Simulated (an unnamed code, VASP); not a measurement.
# H15C19 (amorphous poly(p-phenylene) at 300 K) in two plane-wave programs, part 2 of 2

One calculation is typed for both programs; each brings its own data sets. How far apart do they land? Of the first pair: The structure shown is the start of the unnamed-code relaxation below; VASP solves that cell, so the two are compared at the walk's first step.

VASP 6.6.1 and the unnamed code.

So far: The structure; the unnamed code: relaxation, PBE with D3(BJ); VASP: single point, PBE with D3(BJ), start cell, pair 1.

## (3) VASP: single point, PBE with D3(BJ), start cell, pair 1 (continued)

Level of this step: PBE with D3(BJ); plane waves and PAW (C, H) (VASP).

Numbers of over 12 decimals in the logs are rounded to 6 here.

OUTCAR, selected parts (step 3):

```text
  FREE ENERGIE OF THE ION-ELECTRON SYSTEM (eV)
  ---------------------------------------------------
  free  energy   TOTEN  =      -916.2059230694 eV

  energy  without entropy=     -916.2059230694  energy(sigma->0) =     -916.20592307
```

The run ends at a pressure of 1.11 GPa, with forces up to 0.65 eV/Å.

## (4) Differences

Known differences besides the potentials themselves: fixed occupations in the unnamed code, narrow Gaussian smearing in VASP; the cutoff is 420 eV in the unnamed code and 520 eV in VASP (PREC = Accurate, projectors in real space). Total energies have different zeros and are not compared.

Forces on 8 of the 136 atoms, those with the largest forces and the largest differences (eV/Å; atoms numbered as in POSCAR):

```csv
atom,"unnamed code x, y, z","VASP x, y, z"
C33,"0.546, -0.164, 0.061","0.547, -0.187, 0.048"
C36,"-0.566, 0.160, -0.079","-0.563, 0.189, -0.067"
C50,"0.192, -0.466, -0.232","0.222, -0.471, -0.238"
C59,"-0.009, 0.625, 0.109","-0.035, 0.630, 0.106"
C62,"0.011, -0.626, -0.117","0.051, -0.635, -0.116"
C66,"0.101, -0.584, 0.117","0.143, -0.597, 0.102"
C69,"-0.107, 0.586, -0.131","-0.137, 0.591, -0.123"
C71,"-0.088, 0.262, -0.126","-0.078, 0.280, -0.159"
```

The forces differ by 14 meV/Å r.m.s., which is 8.1 % of the r.m.s. force of 0.170 eV/Å (both taken over all components).

## (5) the unnamed code: relaxation, PBE with D3(BJ)

This run makes the geometry at which the two programs are then compared.

The structure compared here is the end of the unnamed-code relaxation.

This is the run of step 2 again, met here at its other cell.

## (6) VASP: single point, PBE with D3(BJ), relaxed atoms in a fixed cell, pair 2

The same cell, functional and mesh now go to VASP, with its own data sets.

INCAR

```
SYSTEM = H15C19
PREC = Accurate
ENCUT = 600
EDIFF = 1E-06
NELM = 120
ISMEAR = 0
SIGMA = 0.01
LREAL = Auto
ALGO = Normal
GGA = PE
IVDW = 12
NBANDS = 277
LORBIT = 11
LWAVE = .FALSE.
LCHARG = .FALSE.
ISIF = 2
LASPH = .TRUE.
GGA_COMPAT = .FALSE.
EFERMI = MIDGAP
```

POSCAR

```
H15C19
1.0
   11.5695400000     -0.0057700000     -0.1087700000
   -0.0171400000     10.4325000000     -0.0823500000
   -0.1095900000     -0.0834400000     11.1851000000
C H
76 60
Direct
    0.4264500000      0.7782300000      0.8189900000
    0.3471400000      0.8887400000      0.8436000000
    0.2895300000      0.8993700000      0.9524300000
    0.2162500000      0.0017200000      0.9762800000
    0.1973500000      0.0984500000      0.8918500000
    0.2549300000      0.0873800000      0.7828400000
    0.3278800000      0.9846000000      0.7592900000
    0.1120300000      0.2003800000      0.9135800000
    0.0858600000      0.2418800000      0.0301700000
    0.9917200000      0.3206000000      0.0514100000
    0.9177100000      0.3599400000      0.9575500000
    0.9520800000      0.3307900000      0.8405000000
    0.0471700000      0.2532400000      0.8190300000
    0.8030100000      0.4145100000      0.9819200000
    0.7353600000      0.4775100000      0.8952600000
    0.6216500000      0.5125900000      0.9177200000
    0.5721500000      0.4908100000      0.0294400000
    0.6410500000      0.4328600000      0.1176000000
    0.7525900000      0.3931200000      0.0931100000
    0.4519300000      0.5266000000      0.0561400000
    0.4282300000      0.6010400000      0.1582000000
    0.3161900000      0.6405200000      0.1817200000
    0.2224900000      0.6060100000      0.1058500000
    0.2460000000      0.5253700000      0.0072200000
    0.3583900000      0.4874000000      0.9823900000
    0.1065200000      0.6612200000      0.1243700000
    0.0258900000      0.6689100000      0.0291000000
    0.9212500000      0.7320700000      0.0420600000
    0.8935500000      0.7948100000      0.1496800000
    0.9717700000      0.7833600000      0.2466800000
[... 100 atom lines left out ...]
    0.9180800000      0.2770500000      0.3408400000
    0.7440300000      0.2031800000      0.6681900000
    0.6264100000      0.3978800000      0.6406700000
    0.8670300000      0.0218100000      0.4789000000
    0.9200500000      0.0822900000      0.6174300000
    0.9953100000      0.1153000000      0.4836200000
```

KPOINTS

```
Automatic mesh
0
Gamma
1 1 1
0 0 0
```

PAW data sets: C and H (PBE family, release 64).

Command:

```bash
$ export OMP_NUM_THREADS=3
$ mpirun -np 1 vasp_gam
```

The log of the run:

```text
[... set-up lines as in an earlier step ...]
 entering main loop
       N       E                     dE             d eps       ncg     rms          rms(c)
DAV:   1     0.263922877904E+04    0.26392E+04   -0.20401E+05   562   0.137E+03
DAV:   2    -0.658057526398E+03   -0.32973E+04   -0.30982E+04   711   0.294E+02
DAV:   3    -0.978829198411E+03   -0.32077E+03   -0.31686E+03   684   0.925E+01
DAV:   4    -0.987563941887E+03   -0.87347E+01   -0.87020E+01   700   0.172E+01
[...]
DAV:  15    -0.906215410515E+03    0.56573E-05   -0.48150E-05   668   0.173E-02    0.948E-03
DAV:  16    -0.906215408685E+03    0.18296E-05   -0.14580E-05   660   0.111E-02    0.530E-03
DAV:  17    -0.906215409181E+03   -0.49552E-06   -0.53026E-06   700   0.774E-03
   1 F= -.91665658E+03 E0= -.91665658E+03  d E =0.000000E+00
```

Hardware: 1 × NVIDIA H100 80GB HBM3 (shared with other runs) with 1 MPI rank × 3 threads of AMD EPYC 7R13 (Zen 3), shared host.

From OUTCAR (step 6):

```text
  FREE ENERGIE OF THE ION-ELECTRON SYSTEM (eV)
  ---------------------------------------------------
  free  energy   TOTEN  =      -916.6565772904 eV

  energy  without entropy=     -916.6565772904  energy(sigma->0) =     -916.65657729
```

The run ends at a pressure of 0.03 GPa, with forces up to 0.046 eV/Å.

## (7) Differences

What differs besides the data sets and the points named for the pairs above, as far as they apply: the cutoff is 420 eV in the unnamed code and 600 eV in VASP (PREC = Accurate, projectors in real space). Total energies have different zeros and are not compared.

Compared:

```csv
quantity,unnamed code,VASP,difference
pressure (GPa),0.06,0.03,+0.03
gap on the k mesh (eV),2.668,2.667,+0.001
```

The largest component of a force difference here is 35 meV/Å. A gap on the mesh is an upper bound, since the band edges may lie between its points.

## (8) Results

| Quantity | Value |
| --- | --- |
| r.m.s. force difference (single point, PBE with D3(BJ), start cell, pair 1) | 14 meV/Å |
| r.m.s. force difference (single point, PBE with D3(BJ), relaxed atoms in a fixed cell, pair 2) | 14 meV/Å |

**Reading.** The r.m.s. force difference is 14 meV/Å (single point, PBE with D3(BJ), relaxed atoms in a fixed cell, pair 2), beyond the 12 meV/Å picked in this series as the mark of a large difference. What causes the difference of the single point, PBE with D3(BJ), start cell, pair 1 pair stays open here. What causes the difference of the single point, PBE with D3(BJ), relaxed atoms in a fixed cell, pair 2 pair stays open here. Such differences can come from data sets, numerical settings and the points named under the comparisons, not from the functional's error against experiment.

[Lines on the potential files, build, host, timing and source positions are cut from VASP's logs without a mark.]

[Logs are printed without paths, hosts, clocks, repeated set-up lines and the standing remarks that a program may print on its own settings, such as how far it seeks lower states.]

[Hosts, paths, dates, database ids (printed as entryN), source tags and the programs' standing remarks are cut or masked in the printed files.]

[VASP runs that did not converge can be left out without a line of their own.]
